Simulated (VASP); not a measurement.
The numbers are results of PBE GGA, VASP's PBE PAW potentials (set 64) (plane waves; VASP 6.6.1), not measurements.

VASP input:

File POSCAR:
```
PSi62
1.0
 10.9370747000   0.0000000000   0.0000000000
  0.0000000000  10.9370747000   0.0000000000
  0.0000000000   0.0000000000  10.9370747000
Si P
62 1
Direct
  0.5013109008   0.9988551079   0.9989271832
  0.6248108531   0.1247671539   0.1248616099
  0.7504484145   0.2494061810   0.9998258499
  0.8751116466   0.3749826746   0.1248222286
  0.7504023062   0.9997207343   0.2495978215
  0.8750829596   0.1247336907   0.3751246671
  0.0004462450   0.9994219729   0.9995834327
  0.1259960409   0.1249219066   0.1251360096
  0.2519583786   0.2511725942   0.0016382764
  0.3790411124   0.3743093701   0.1291023466
  0.5002705753   0.4996139117   0.0010631398
  0.6255692667   0.6208034961   0.1290671403
  0.7487198647   0.7479235050   0.0016473644
  0.8749784795   0.8738743478   0.1251385947
  0.2519267922   0.0013697508   0.2513647714
  0.3790027033   0.1289441947   0.3743726963
  0.5092635253   0.2525428979   0.2526076803
  0.7472773999   0.4904857455   0.2525560262
  0.8708981252   0.6207295763   0.3743938194
  0.5003288485   0.0009978889   0.4996628131
  0.6255716444   0.1287380949   0.6211841914
  0.7477151715   0.2522062196   0.4914048418
  0.8711646215   0.3742807619   0.6212855711
  0.7486947790   0.0012051478   0.7481973554
  0.8749192163   0.1248460695   0.8740083473
  0.0010350193   0.4984881998   0.9989311244
  0.1251907194   0.6237736958   0.1270612154
  0.2492885131   0.7505217281   0.0020354973
  0.3760711220   0.8746378486   0.1270077249
  0.0001048206   0.2494596965   0.2495426331
  0.1243109730   0.3749197848   0.3750635230
  0.2527384404   0.4991491812   0.2534917643
  0.3767064311   0.6231619880   0.3833878645
  0.5006945239   0.7471063354   0.2533957550
  0.6249275447   0.8754323028   0.3750739342
  0.0009848813   0.9988665579   0.4985972682
  0.1252568160   0.1268583325   0.6239175527
  0.2527568606   0.2532963073   0.4992851110
  0.3767794615   0.3832131068   0.6232236235
  0.6165888462   0.6230314015   0.6232507078
  0.7465876858   0.7470572811   0.4992363457
  0.8729831160   0.8745694576   0.6238712669
  0.2493236666   0.0018399011   0.7506671084
  0.3759675702   0.1269046041   0.8747495442
  0.5006354542   0.2533276195   0.7472724854
  0.6249252739   0.3749334444   0.8756577898
  0.7465787083   0.4991275257   0.7473033946
  0.8729339659   0.6238311082   0.8747778051
  0.9984840328   0.7479644150   0.2514084302
  0.1258852772   0.8740078032   0.3745094314
  0.9988925628   0.4995637685   0.4997072357
  0.1226837105   0.6256799822   0.6259161837
  0.2493265494   0.7505699528   0.5021149628
  0.3742132638   0.8772242488   0.6259365851
  0.9986602274   0.2511160178   0.7482972692
  0.1259476792   0.3742855074   0.8742978706
  0.2492697293   0.5017812039   0.7507442884
  0.3740332546   0.6257322503   0.8772852721
  0.4980308153   0.7505147958   0.7507925228
  0.6255108705   0.8739146320   0.8742892495
  0.9979344109   0.7505424955   0.7506554319
  0.1249127505   0.8748649635   0.8750330528
  0.5028165808   0.4970955598   0.4971603962
```

KPOINTS:
```
Automatic mesh
0
Gamma
1 1 1
0 0 0
```

INCAR:
```
! general
SYSTEM      =  PSi62
PREC        =  Normal
ENCUT       =  400
LREAL       =  Auto
LASPH       =  .True.
ISYM        =  0
NELECT      =  254.0

! electronic loop
EDIFF       =  1E-6
NELM        =  100
NELMIN      =  4
ALGO        =  Fast

! smearing
ISMEAR      =  0
SIGMA       =  0.05

! functional
GGA         =  PE

! spin
ISPIN       =  2
MAGMOM      =  63*0.0317
NUPDOWN     =  2

! output
LWAVE       =  .True.
LCHARG      =  .False.
LORBIT      =  11

! other
LHYPERFINE  =  .True.
```

POTCAR, in this order: Si P (PBE.64 set). Program: vasp_gam. Read from the step before: WAVECAR.

The resulting files:

OSZICAR:
```
       N       E                     dE             d eps       ncg     rms          rms(c)
DAV:   1    -0.326950190855E+03   -0.32695E+03   -0.41881E-05   840   0.135E-02    0.781E-03
RMM:   2    -0.326950189070E+03    0.17852E-05   -0.81388E-06   651   0.492E-03    0.357E-03
RMM:   3    -0.326950188908E+03    0.16193E-06   -0.41828E-06   543   0.280E-03    0.173E-03
RMM:   4    -0.326950188915E+03   -0.67339E-08   -0.61395E-07   413   0.148E-03
   1 F= -.32695019E+03 E0= -.32694982E+03  d E =-.746067E-03  mag=     2.0000
```

File OUTCAR:
```
------------------------ aborting loop because EDIFF is reached ----------------------------------------
  FORCE on cell =-STRESS in cart. coord.  units (eV):
  Direction    XX          YY          ZZ          XY          YZ          ZX
  --------------------------------------------------------------------------------------
  Total        9.3150917      9.2840767      9.3867446     -4.2806274      4.2680582     -4.2200711
  in kB       11.4075973     11.3696152     11.4953461     -5.2422108      5.2268181     -5.1680513
  external PRESSURE =      11.4241862 kB  Pullay stress =       0.0000000 kB
  volume of cell :     1308.29
      direct lattice vectors                 reciprocal lattice vectors
    10.937074700  0.000000000  0.000000000     0.091432127  0.000000000  0.000000000
     0.000000000 10.937074700  0.000000000     0.000000000  0.091432127  0.000000000
     0.000000000  0.000000000 10.937074700     0.000000000  0.000000000  0.091432127
 POSITION                                       TOTAL-FORCE (eV/Angst)
 -----------------------------------------------------------------------------------
      5.48287     10.92455     10.92534         0.003566      0.004660      0.005703
      6.83360      1.36459      1.36562         0.001323     -0.004919     -0.002625
      8.20771      2.72777     10.93517        -0.002595     -0.001780     -0.007477
      9.57116      4.10121      1.36519         0.003457      0.007751     -0.003277
      8.20721     10.93402      2.72987        -0.004866     -0.006063     -0.005685
      9.57085      1.36422      4.10277         0.005422      0.002823      0.004218
      0.00488     10.93075     10.93252        -0.010890      0.008764      0.011896
      1.37803      1.36628      1.36862         0.012356      0.000574     -0.001059
      2.75569      2.74709      0.01792        -0.000437     -0.005653      0.001931
      4.14560      4.09385      1.41200         0.000968     -0.000662     -0.003160
      5.47150      5.46431      0.01163        -0.005247      0.002132      0.002458
      6.84190      6.78977      1.41162         0.002297     -0.001884     -0.003710
      8.18881      8.18010      0.01802         0.004310      0.001940      0.000778
      9.56970      9.55763      1.36865        -0.002105     -0.009599      0.000325
      2.75534      0.01498      2.74920        -0.004735     -0.003436     -0.009310
      4.14518      1.41027      4.09454         0.004907     -0.002220      0.000570
      5.56985      2.76208      2.76279        -0.000077     -0.006560      0.001371
      8.17303      5.36448      2.76222         0.001494      0.002867     -0.000540
      9.52508      6.78897      4.09477         0.000519      0.000427     -0.006096
      5.47213      0.01091      5.46485        -0.005189     -0.001751      0.002664
      6.84192      1.40802      6.79394        -0.001506      0.000283      0.001230
      8.17782      2.75840      5.37453        -0.000316      0.002255     -0.002096
      9.52799      4.09354      6.79505         0.001196     -0.002997     -0.004347
      8.18853      0.01318      8.18309         0.005318     -0.003205      0.002007
      9.56906      1.36545      9.55909        -0.000448      0.006681     -0.011347
      0.01132      5.45200     10.92538        -0.003998     -0.005314      0.005821
      1.36922      6.82226      1.38968         0.003232     -0.003705     -0.001758
      2.72649      8.20851      0.02226         0.000483     -0.005026      0.010173
      4.11312      9.56598      1.38909         0.003992     -0.002542     -0.001969
      0.00115      2.72836      2.72927         0.006770     -0.000613      0.002697
      1.35960      4.10053      4.10210         0.003524      0.001496      0.002236
      2.76422      5.45923      2.77246        -0.004169     -0.001807     -0.003623
      4.12007      6.81557      4.19314         0.000576      0.002555      0.006325
      5.47613      8.17116      2.77141         0.002342      0.002856      0.003098
      6.83488      9.57467      4.10221        -0.001496      0.000050     -0.001516
      0.01077     10.92468      5.45320         0.000461      0.000246     -0.004393
      1.36994      1.38746      6.82383         0.000459     -0.000156     -0.004452
      2.76442      2.77032      5.46072        -0.004972     -0.001645     -0.002880
      4.12087      4.19123      6.81624        -0.006244      0.014973      0.002125
      6.74368      6.81414      6.81654         0.002567      0.012425      0.004031
      8.16549      8.17062      5.46019        -0.004574     -0.003372      0.005764
      9.54788      9.56523      6.82333        -0.000972      0.002212     -0.004019
      2.72687      0.02012      8.21010        -0.003549      0.008740      0.000733
      4.11199      1.38797      9.56720         0.007701      0.000497     -0.001162
      5.47549      2.77066      8.17297         0.009369     -0.007117      0.004427
      6.83485      4.10068      9.57713        -0.001788     -0.000122     -0.000692
      8.16539      5.45900      8.17331        -0.002306      0.001326      0.001363
      9.54734      6.82289      9.56751         0.004363     -0.007672     -0.001312
     10.92049      8.18054      2.74967         0.000481     -0.003681     -0.008243
      1.37682      9.55909      4.09604        -0.003878      0.001190      0.004727
     10.92496      5.46377      5.46534        -0.000579      0.001053      0.004418
      1.34180      6.84311      6.84569         0.008709     -0.004339     -0.005778
      2.72690      8.20904      5.49167        -0.011290      0.013367     -0.002594
      4.09280      9.59427      6.84592         0.010642     -0.013783     -0.008807
     10.92242      2.74647      8.18418        -0.001143     -0.006006     -0.000027
      1.37750      4.09359      9.56226        -0.004040      0.001443     -0.001550
      2.72628      5.48802      8.21095        -0.010997     -0.003428      0.008916
      4.09083      6.84368      9.59493         0.010043     -0.008560     -0.006674
      5.44700      8.20844      8.21147         0.000773      0.012299      0.008516
      6.84126      9.55807      9.56217         0.002766      0.002741      0.000784
     10.91448      8.20874      8.20997        -0.005423     -0.008841     -0.003940
      1.36618      9.56846      9.57030         0.002501      0.006479      0.002496
      5.49934      5.43677      5.43748        -0.019061      0.011357      0.012319
 -----------------------------------------------------------------------------------
    total drift:                               -0.014088      0.029718      0.018075
  FREE ENERGIE OF THE ION-ELECTRON SYSTEM (eV)
  ---------------------------------------------------
  free  energy   TOTEN  =      -326.9501889145 eV

  energy  without entropy=     -326.9494428470  energy(sigma->0) =     -326.94981588

 total charge

# of ion       s       p       d       tot
------------------------------------------
    1        0.741   0.937   0.000   1.678
    2        0.739   0.946   0.000   1.685
    3        0.740   0.948   0.000   1.688
    4        0.739   0.947   0.000   1.685
    5        0.740   0.948   0.000   1.687
    6        0.739   0.947   0.000   1.685
    7        0.739   0.944   0.000   1.683
    8        0.738   0.947   0.000   1.685
    9        0.744   0.934   0.000   1.678
   10        0.740   0.936   0.000   1.676
   11        0.739   0.949   0.000   1.688
   12        0.740   0.936   0.000   1.676
   13        0.744   0.934   0.000   1.678
   14        0.738   0.947   0.000   1.685
   15        0.744   0.934   0.000   1.678
   16        0.740   0.936   0.000   1.676
   17        0.790   0.857   0.000   1.647
   18        0.790   0.857   0.000   1.647
   19        0.740   0.936   0.000   1.676
   20        0.739   0.949   0.000   1.688
   21        0.740   0.936   0.000   1.676
...
```
(Selected blocks of OUTCAR.)

The cell is charged, with a uniform compensating background.  The supercell is sampled at Γ alone, which is coarse: total energies, pressure and levels can be off, energies of defects by several tenths of an eV.

The cell is a supercell with a defect, built from Si (diamond): P_Si-vac_Si (phosphorus beside a vacancy), charge -1.  NUPDOWN holds it in a triplet, so the moment of 2 is imposed, not found. The singlet, the state known for this charge in silicon, isn't computed here.
